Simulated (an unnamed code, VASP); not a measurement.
## Cross-check of AlAs (buckled honeycomb sheet of AlAs) between VASP and the unnamed code

Wanted: the spread between two codes on one cell, functional and k mesh. The cell is taken from a series of runs on this material, whose earlier steps may have relaxed, scaled, displaced or heated it; both programs get it as it stands.

Calculated with the unnamed code; plane waves, with VASP 6.6.1 beside it; PBE, spin-orbit coupling.

### 1. Starting point

The cell holds 2 atoms: 1 Al and 1 As. Its edges and angles: a = 4.059 Å, b = 4.059 Å, c = 13.600 Å, α = 90.0°, β = 90.0°, γ = 120.0°. Own sheet built from covalent radii; atoms and in-plane cell relaxed without spin-orbit coupling. Vacuum lies along c.

As a file:

```cif
data_structure
_symmetry_space_group_name_H-M 'P 1'
_symmetry_Int_Tables_number 1
_cell_length_a 4.0591
_cell_length_b 4.0591
_cell_length_c 13.6000
_cell_angle_alpha 90.000
_cell_angle_beta 90.000
_cell_angle_gamma 120.000
_cell_volume 194.06
loop_
_atom_site_label
_atom_site_type_symbol
_atom_site_fract_x
_atom_site_fract_y
_atom_site_fract_z
_atom_site_occupancy
Al1 Al 0.33333 0.66667 0.51627 1
As2 As 0.66667 0.33333 0.48373 1
```

### 2. VASP: single point, PBE, spin-orbit coupling

With cell and atoms fixed, the geometry can't cause a difference; cores, projectors, grids and the points listed under the comparison can.

Lines of VASP's logs that name or quote its potential files are left out.

INCAR reads:

```
SYSTEM = AlAs
PREC = Accurate
ENCUT = 400
EDIFF = 1E-06
NELM = 200
ISMEAR = -1
SIGMA = 0.05
LREAL = .FALSE.
ALGO = Normal
GGA = PE
LNONCOLLINEAR = .TRUE.
MAGMOM = 0 0 0 0 0 0
NBANDS = 20
GGA_COMPAT = .FALSE.
LASPH = .TRUE.
LSORBIT = .TRUE.
LORBIT = 11
LWAVE = .FALSE.
LCHARG = .FALSE.
ISIF = 2
EFERMI = MIDGAP
```

POSCAR reads:

```
AlAs
1.0
    4.0591317253      0.0000000000      0.0000000000
   -2.0295658627      3.5153111914      0.0000000000
    0.0000000000      0.0000000000     13.6000000000
Al As
1 1
Direct
    0.3333333333      0.6666666667      0.5162709491
    0.6666666667      0.3333333333      0.4837290509
```

KPOINTS reads:

```
Automatic mesh
0
Gamma
6 6 1
0 0 0
```

Potentials, in the order of the species: Al and As (PBE family, release 64).

Run with:

```
mpirun -np 1 vasp_ncl
```

Numbers of over 12 decimals in the logs are rounded to 6 here.

Log:

```text
[banner, memory and clock lines left out]
running    1 mpi-ranks, on    1 nodes
 distrk:  each k-point on    1 cores,    1 groups
 distr:  one band on    1 cores,    1 groups

 POSCAR found type information on POSCAR AlAs
 POSCAR found :  2 types and       2 ions
 LDA part: xc-table for (Slater+PW92), standard interpolation
 POSCAR, INCAR and KPOINTS ok, starting setup
 FFT: planning ... GRIDC
 FFT: planning ... GRID_SOFT
 FFT: planning ... GRID
 WAVECAR not read
 entering main loop
       N       E                     dE             d eps       ncg     rms          rms(c)
DAV:   1     0.314064946389E+02    0.31406E+02   -0.18635E+03   400   0.432E+02
DAV:   2    -0.494119509105E+01   -0.36348E+02   -0.32593E+02   596   0.871E+01
DAV:   3    -0.873952717813E+01   -0.37983E+01   -0.37459E+01   492   0.302E+01
DAV:   4    -0.886169420444E+01   -0.12217E+00   -0.12199E+00   552   0.668E+00
DAV:   5    -0.886510328335E+01   -0.34091E-02   -0.34087E-02   556   0.113E+00    0.346E+00
DAV:   6    -0.846471459604E+01    0.40039E+00   -0.36209E-01   500   0.325E+00    0.187E+00
DAV:   7    -0.839897743387E+01    0.65737E-01   -0.18016E-01   536   0.208E+00    0.769E-01
DAV:   8    -0.838896978948E+01    0.10008E-01   -0.16005E-02   544   0.770E-01    0.175E-01
DAV:   9    -0.838768209644E+01    0.12877E-02   -0.23229E-03   516   0.285E-01    0.109E-01
DAV:  10    -0.838698254622E+01    0.69955E-03   -0.30285E-04   536   0.907E-02    0.703E-02
DAV:  11    -0.838564605078E+01    0.13365E-02   -0.88529E-04   500   0.137E-01    0.398E-02
DAV:  12    -0.838576711613E+01   -0.12107E-03   -0.57161E-05   468   0.411E-02    0.328E-02
DAV:  13    -0.838628068996E+01   -0.51357E-03   -0.29898E-04   444   0.768E-02    0.242E-02
DAV:  14    -0.838648371579E+01   -0.20303E-03   -0.15711E-05   504   0.210E-02    0.124E-02
DAV:  15    -0.838681520830E+01   -0.33149E-03   -0.39167E-05   492   0.275E-02    0.115E-02
DAV:  16    -0.838686972723E+01   -0.54519E-04   -0.18070E-06   492   0.724E-03    0.865E-03
DAV:  17    -0.838700281882E+01   -0.13309E-03   -0.94004E-06   452   0.128E-02    0.229E-03
DAV:  18    -0.838704410910E+01   -0.41290E-04   -0.33863E-06   480   0.692E-03    0.123E-03
DAV:  19    -0.838705290219E+01   -0.87931E-05   -0.47148E-07   472   0.272E-03    0.705E-04
DAV:  20    -0.838706001021E+01   -0.71080E-05   -0.44588E-07   444   0.247E-03    0.353E-04
DAV:  21    -0.838706121746E+01   -0.12073E-05   -0.39666E-08   428   0.821E-04    0.401E-04
DAV:  22    -0.838706216640E+01   -0.94894E-06   -0.68641E-08   360   0.903E-04
   1 F= -.83870622E+01 E0= -.83870622E+01  d E =-.636846E-08  mag=    -0.0000     0.0000     0.0000
```

OUTCAR, selected parts (step 2):

```text
ion  position               nearest neighbor table
   1  0.333  0.667  0.516-   2 2.38   2 2.38   2 2.38
   2  0.667  0.333  0.484-   1 2.38   1 2.38   1 2.38

  LATTYP: Found a hexagonal cell.
 ALAT       =     4.0591317253
 C/A-ratio  =     3.3504702287

 Subroutine GETGRP returns: Found  6 space group operations
 (whereof  6 operations were pure point group operations)

The static configuration has the point symmetry C_3v.

 Found     10 irreducible k-points:

   k-points           NKPTS =     10   k-points in BZ     NKDIM =     10   number of bands    NBANDS=     20

   dimension x,y,z NGX =    28 NGY =   28 NGZ =   90
   dimension x,y,z NGXF=    56 NGYF=   56 NGZF=  180

   ENCUT  =  400.0 eV  29.40 Ry    5.42 a.u.   6.62  6.62 22.18*2*pi/ulx,y,z

   NELECT =       8.0000    total number of electrons

 k-points in reciprocal lattice and weights: Automatic mesh
   0.00000000  0.00000000  0.00000000       0.028
   0.16666667  0.00000000  0.00000000       0.083
  -0.16666667  0.00000000  0.00000000       0.083
   0.33333333  0.00000000  0.00000000       0.083
  -0.33333333 -0.00000000  0.00000000       0.083
   0.50000000 -0.00000000  0.00000000       0.083
   0.16666667  0.16666667  0.00000000       0.167
   0.33333333  0.16666667  0.00000000       0.167
  -0.33333333 -0.16666667  0.00000000       0.167
   0.33333333  0.33333333  0.00000000       0.056

 average (electrostatic) potential at core
       1 -83.3524       2 -56.3783

 E-fermi :  -2.2136

 k-point     1 :       0.0000    0.0000    0.0000
  band No.  band energies     occupation
    ...
      4      -5.1137      1.00000
      5      -3.7406      1.00000
      6      -3.7406      1.00000
      7      -3.5626      1.00000
      8      -3.5626      1.00000
      9      -1.3853      0.00000
     10      -1.3853      0.00000
     11       0.6900      0.00000
     12       0.6900      0.00000
     13       1.6256      0.00000
    ...

 k-point     2 :       0.1667    0.0000    0.0000
  band No.  band energies     occupation
    ...
      4      -5.4610      1.00000
      5      -4.6981      1.00000
      6      -4.6010      1.00000
      7      -3.9914      1.00000
      8      -3.9829      1.00000
      9      -0.4259      0.00000
     10      -0.3693      0.00000
     11       0.8133      0.00000
     12       0.8142      0.00000
     13       1.8625      0.00000
    ...

 k-point     3 :      -0.1667    0.0000    0.0000
  band No.  band energies     occupation
    ...
      4      -5.4610      1.00000
      5      -4.6981      1.00000
      6      -4.6010      1.00000
      7      -3.9914      1.00000
      8      -3.9829      1.00000
      9      -0.4259      0.00000
     10      -0.3693      0.00000
     11       0.8133      0.00000
     12       0.8142      0.00000
     13       1.8625      0.00000
    ...

  Total        0.0259756      0.0259756     -0.0055390     -0.0000000      0.0000000     -0.0000000
  in kB        0.2144567      0.2144567     -0.0457305     -0.0000000      0.0000000     -0.0000000
  external PRESSURE =       0.1277277 kB  Pullay stress =       0.0000000 kB

  energy-cutoff  :      400.00
  volume of cell :      194.06
      direct lattice vectors                 reciprocal lattice vectors
     4.059131725  0.000000000  0.000000000     0.246358105  0.142234918  0.000000000
    -2.029565863  3.515311191  0.000000000     0.000000000  0.284469837  0.000000000
     0.000000000  0.000000000 13.600000000     0.000000000  0.000000000  0.073529412

 POSITION                                       TOTAL-FORCE (eV/Angst)
 -----------------------------------------------------------------------------------
     -0.00000      2.34354      7.02128        -0.000000      0.000000      0.007273
      2.02957      1.17177      6.57872         0.000000     -0.000000     -0.007273
 -----------------------------------------------------------------------------------
    total drift:                                0.000000     -0.000000      0.000001

  FREE ENERGIE OF THE ION-ELECTRON SYSTEM (eV)
  ---------------------------------------------------
  free  energy   TOTEN  =        -8.3870621664 eV

  energy  without entropy=       -8.3870621600  energy(sigma->0) =       -8.38706216

 Spin-Orbit-Coupling matrix elements
 Ion:    1  E_soc:     -0.0002535
 Ion:    2  E_soc:     -0.0238016

 total charge
# of ion       s       p       d       tot
------------------------------------------
    1        0.428   0.345   0.000   0.773
    2        1.206   1.636   0.019   2.861
--------------------------------------------------
tot          1.634   1.981   0.019   3.634

 magnetization (x)
# of ion       s       p       d       tot
------------------------------------------
    1        0.000   0.000   0.000   0.000
    2        0.000   0.000   0.000   0.000
--------------------------------------------------
tot          0.000   0.000   0.000   0.000

 magnetization (y)
# of ion       s       p       d       tot
------------------------------------------
    1        0.000   0.000   0.000   0.000
    2        0.000   0.000   0.000   0.000
--------------------------------------------------
tot          0.000   0.000   0.000   0.000

 magnetization (z)
# of ion       s       p       d       tot
------------------------------------------
    1        0.000  -0.000   0.000   0.000
    2        0.000  -0.000   0.000  -0.000
--------------------------------------------------
tot          0.000  -0.000   0.000   0.000

[... 3 further parts left out ...]
```

### 3. The unnamed code: single point, PBE, spin-orbit coupling

Unnamed-code runs on norm-conserving files, of PseudoDojo where its log says so.

The same cell, functional, mesh and smearing now go to the unnamed code.

input.yaml reads:

```yaml
crystal:
  lattice:
    - [4.0591317253, 0.0, 0.0]
    - [-2.0295658627, 3.5153111914, 0.0]
    - [0.0, 0.0, 13.6]
  atoms:
    - { symbol: Al, position: [0.3333333333, 0.6666666667, 0.5162709491] }
    - { symbol: As, position: [0.6666666667, 0.3333333333, 0.4837290509] }
kpoints:
  mp_grid: { grid: [6, 6, 1] }
  band_path:
    path:
      - [0.0, 0.0, 0.0]
      - [0.5, 0.0, 0.0]
      - [0.3333333333, 0.3333333333, 0.0]
      - [0.0, 0.0, 0.0]
    npoints: 15
scf:
  occupations: { method: fermi_dirac, width: 0.05 }
  n_extra_bands: 10
  max_iter: 120
  lower_state_search: "off"
hamiltonian:
  xc: pbe
  pseudopotentials: { kind: nc_fr }
magnetization:
  noncollinear: true
  spin_orbit: true
basis:
  ecutwfc: 910.0
output:
  write_bands: true
  eigenvalues: true
checkpoint:
  write: ck
```

Run with:

```
dft run input.yaml --threads 4 --pin off --max-ram 10240MiB --backend cpu --events-out ev --progress --plain --runs-dir out
```

Log:

```text
Warning: basis.ecutwfc = 910 eV is below the records' recommended 1142.878222 eV, and the density's cutoff is lower with it unless basis.ecutrho_ratio is high enough to keep the records' density cutoff: compare with a run at a higher cutoff
scf.n_extra_bands = 10 over 18 filled bands (N_el = 18.0): the run solves 28 bands
Engine: dft, aarch64-unknown-linux-gnu
Pseudopotentials: kind: nc_fr
Pseudopotential: Al, nc_fr, valence charge 3, recommended cutoff 544.227725 eV (normal), Al.nc_fr.paw (PseudoDojo's, or run here from an input of PseudoDojo's: the run reads no file of this project's for it)
Pseudopotential: As, nc_fr, valence charge 15, recommended cutoff 1142.878222 eV (normal), As.nc_fr.paw (PseudoDojo's, or run here from an input of PseudoDojo's: the run reads no file of this project's for it)
Functional definition: PBE
  parameter kappa = 0.804
  parameter beta = 0.066725
  exchange = pbe_x(kappa = kappa, mu = beta*pi^2/3)
  correlation = pbe_c(beta = beta)
non-collinear run that drives no moment, with spin-orbit: no starting moment large enough to seed its density (crystal.atoms[].spin), no starting occupations that ask for one, no magnetisation constraint and no magnetic field, so the semilocal B_xc is pinned to zero
Crystal: 2 atoms, lattice volume = 194.060 Å³
Basis set: ecut = 910 eV, 12031 PW (Γ)
Bands: 28, of which v1, the nominal top of the filled ones, is band 18 counted from 1 (17 counted from 0)
Symmetry: 6 space group operations + 6 with time reversal
Magnetic group: BNS 156.50 (UNI 1280), of the structure as read, at distance tolerance 5.8e-5 Å
k-points: 7 of 36 (time reversal used)
Projection manifold: j_resolved (fully-relativistic pseudo-atomic orbitals)
Non-local potential: Al, projectors of the file, l = 0: 2, l = 1: 4, l = 2: 4
Non-local potential: As, projectors of the file, l = 0: 2, l = 1: 4, l = 2: 4
Initial density: superposition of atomic densities (neutral atoms: chi_scale 0, normalization atom)
Initial wavefunctions: pseudopotential atomic-orbital guess
Functional: x = pbe(κ = 0.804, μ = 0.219515), c = pbe(β = 0.066725)
SCF iter   1: F=—  HF=-2948.743560 eV  |F-HF|=—  |Δ(HF+E_count)|=         —  Δρ=2.18e-2  dr2=1.71e0  dr2_m=0.00e0 (ungated)  ethr=3.10e-3  |M|=0.00e0 ∫|m|=0.00e0 μB  |m|>n=0.0e0 m-floor=0.0e0 τ_xc=0.0e0  β_m=0.30  ⟨swp⟩=10.6  Hψ=1418  notcnv=0  defer=3
preconditioner: auto → none  [insulator: Δε(μ)=1.929 eV  Ē_g=9.780 eV  σ=0.050 eV  W_gap=1.00  n_scr=12 (ndim 8)  ℏωp=7.5 eV  f_vac=0.629  D(μ)=0.00/eV (n_scr^D=0)  ε∞_Penn≈1.6]
SCF iter   2: F=—  HF=-2948.346305 eV  |F-HF|=—  |Δ(HF+E_count)|=   3.97e-1  Δρ=1.21e-2  dr2=3.29e-1  dr2_m=0.00e0 (ungated)  ethr=3.10e-3  |M|=0.00e0 ∫|m|=0.00e0 μB  |m|>n=0.0e0 m-floor=0.0e0 τ_xc=0.0e0  β_m=0.38  ⟨swp⟩=3.0  Hψ=362  notcnv=0  defer=36
SCF iter   3: F=—  HF=-2948.277660 eV  |F-HF|=—  |Δ(HF+E_count)|=   6.86e-2  Δρ=5.67e-3  dr2=6.62e-2  dr2_m=0.00e0 (ungated)  ethr=1.83e-3  |M|=0.00e0 ∫|m|=0.00e0 μB  |m|>n=0.0e0 m-floor=0.0e0 τ_xc=0.0e0  β_m=0.41  ⟨swp⟩=2.4  Hψ=235  notcnv=0  defer=36
SCF iter   4: F=—  HF=-2948.269560 eV  |F-HF|=—  |Δ(HF+E_count)|=   8.10e-3  Δρ=1.96e-3  dr2=5.02e-3  dr2_m=0.00e0 (ungated)  ethr=3.68e-4  |M|=0.00e0 ∫|m|=0.00e0 μB  |m|>n=0.0e0 m-floor=0.0e0 τ_xc=0.0e0  β_m=0.48  ⟨swp⟩=3.4  Hψ=251  notcnv=0  defer=36
SCF iter   5: F=—  HF=-2948.270191 eV  |F-HF|=—  |Δ(HF+E_count)|=   6.31e-4  Δρ=6.93e-4  dr2=3.18e-4  dr2_m=0.00e0 (ungated)  ethr=2.79e-5  |M|=0.00e0 ∫|m|=0.00e0 μB  |m|>n=0.0e0 m-floor=0.0e0 τ_xc=0.0e0  β_m=0.67  ⟨swp⟩=2.3  Hψ=300  notcnv=0  defer=36
SCF iter   6: F=—  HF=-2948.270217 eV  |F-HF|=—  |Δ(HF+E_count)|=   2.61e-5  Δρ=1.46e-4  dr2=2.76e-5  dr2_m=0.00e0 (ungated)  ethr=1.77e-6  |M|=0.00e0 ∫|m|=0.00e0 μB  |m|>n=0.0e0 m-floor=0.0e0 τ_xc=0.0e0  β_m=0.58  ⟨swp⟩=2.0  Hψ=286  notcnv=0  defer=36
SCF iter   7: F=—  HF=-2948.270268 eV  |F-HF|=—  |Δ(HF+E_count)|=   5.11e-5  Δρ=4.26e-5  dr2=1.42e-6  dr2_m=0.00e0 (ungated)  ethr=1.53e-7  |M|=0.00e0 ∫|m|=0.00e0 μB  |m|>n=0.0e0 m-floor=0.0e0 τ_xc=0.0e0  β_m=0.73  ⟨swp⟩=2.6  Hψ=332  notcnv=0  defer=36
SCF iter   8: F=-2948.270268 eV  HF=-2948.270268 eV  |F-HF|=2.53e-8  |Δ(HF+E_count)|=   2.42e-7  Δρ=5.56e-6  dr2=3.65e-8  dr2_m=0.00e0 (ungated)  ethr=5.56e-10  |M|=0.00e0 ∫|m|=0.00e0 μB  |m|>n=0.0e0 m-floor=0.0e0 τ_xc=0.0e0  ⟨swp⟩=12.4  Hψ=1225  notcnv=0
SCF 1 converged in 8 iterations: F = -2948.270268 eV  dr2 = 3.65e-8
NSCF: frozen V_eff on 46 k-points
SCF converged after 8 iterations
Magnetization: |M| = 0.0000 μB,  M = (+0.0000, +0.0000, +0.0000) μB
Absolute magnetization: 0.0000 μB (∫|m|)
  site 0: m = (+0.0000, +0.0000, +0.0000) μB, |m| = 0.0000 μB  (R = 0.98 Å)
  site 1: m = (+0.0000, +0.0000, +0.0000) μB, |m| = 0.0000 μB  (R = 0.98 Å)
Free energy (F): -2948.270268 eV
Harris-Foulkes:  -2948.270268 eV  (|F-HF|=2.53e-8)
Internal energy: -2948.270268 eV  (E = F + TS)
E sigma→0 (E₀):  -2948.270268 eV
Fermi energy:    -1.609156 eV
--- Per-component energies (eV) ---
  E_band       = -421.140752
  E_kinetic    = 2090.897377
  E_local      = -5904.742908  (includes V_loc(G=0)·N_el)
  E_nonlocal   = -1409.042862
  E_hartree    = 2632.763074
  E_xc         = -673.993896
  E_vxc        = -463.771614  (∫ρ·V_xc dr)
  E_ewald      = 315.848947
  E_smearing   = -0.000000  (= −TS)
  E_closure    = 0.000000  (closes the sum)
  Σ components = -2948.270268   (vs F -2948.270268, Δ=0.00e0)
--- Band table (eV; the first three rows and the last of 7) ---
  k-point 0: bands = [... 14 lower, -3.1332, -3.1332, -2.9518, -2.9518, -0.7845, -0.7845, 1.2979, 1.2979, ... 6 higher]
  k-point 1: bands = [... 14 lower, -4.0895, -3.9897, -3.3818, -3.3730, 0.1767, 0.2345, 1.4250, 1.4255, ... 6 higher]
  k-point 2: bands = [... 14 lower, -3.9182, -3.9135, -3.4203, -3.3941, -0.0384, -0.0082, 0.7439, 0.7587, ... 6 higher]
  k-point 6: bands = [... 14 lower, -5.7223, -5.6170, -2.4702, -2.4667, -0.3275, -0.3116, 2.5652, 2.5846, ... 6 higher]
```

Run time: 27 s. Hardware: 4 threads of Arm Neoverse V1, shared host; peak memory 1.4 GiB.

### 4. Comparison

Known differences besides the potentials themselves: spin-orbit coupling enters by fully relativistic files in the unnamed code and inside the spheres in VASP; the data sets hold 18 valence electrons in the unnamed code (on norm-conserving files, of PseudoDojo where its log says so) and 8 in VASP; the cutoff is 910 eV in the unnamed code and 400 eV in VASP; the unnamed code's log warns that its cutoff lies below the recommended one. Total energies have different zeros and are not compared.

The two programs side by side:

```
              quantity  unnamed  VASP  difference
gap on the k mesh (eV)   1.682  1.690      -0.008
```

A gap on the mesh is an upper bound, since the band edges may lie between its points. Where the cell holds vacuum, a pressure given here is an average over it and none of the material.

### 5. Results

| Quantity | Value |
| --- | --- |
| difference in gap on the k mesh (single point, PBE, spin-orbit coupling) | -0.0079 eV |

In words: The difference in gap on the k mesh is -0.0079 eV (single point, PBE, spin-orbit coupling), within the 0.08 eV picked in this series as the mark of a large difference. The data sets hold unlike numbers of valence electrons (18 in the unnamed code and 8 in VASP), so part of the differences may come from the potentials. Such differences can come from data sets, numerical settings and the points named under the comparisons, not from the functional's error against experiment.

[Lines on the potential files, build, host, timing and source positions are cut from VASP's logs without a mark.]

[Logs are printed without paths, hosts, clocks, repeated set-up lines and the standing remarks that a program may print on its own settings, such as how far it seeks lower states.]

[Hosts, paths, dates, database ids (printed as entryN), source tags and the programs' standing remarks are cut or masked in the printed files.]

[VASP runs that did not converge can be left out without a line of their own.]
